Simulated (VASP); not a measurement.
Input:

```
CELL_PARAMETERS angstrom
      1.51551    -2.62494     0.00000
      1.51551     2.62494     0.00000
      0.00000     0.00000     3.22816
ATOMIC_POSITIONS crystal
  Ti 0.00000 0.00000 0.00000
  B  0.33333 0.66667 0.50000
  B  0.65714 0.34286 0.50000
```

These are PBE GGA, VASP's PBE PAW potentials (set 64) (plane waves; VASP) values and carry that method's errors. Run with 600 eV cut-off, 10×10×10 Γ-centred mesh, first-order Methfessel-Paxton smearing of 0.10 eV, potentials Ti_sv B.

### Question
Give the force on each atom (eV/Å).

### Answer

| atom | Fx | Fy | Fz |
|---|---|---|---|
| Ti1 | 0.000 | 0.344 | 0.000 |
| B2 | 0.000 | 0.661 | 0.000 |
| B3 | 0.000 | -1.004 | 0.000 |

### Question
Give the stress tensor in GPa (positive for a compressed cell).

### Answer

```
-0.42   0.00   0.00
 0.00   1.80   0.00
 0.00   0.00  -0.04
```
The pressure is its mean diagonal, 0.45 GPa.

The compound is TiB2 in the AlB2 type structure. This cell was strained or had an atom moved on purpose.
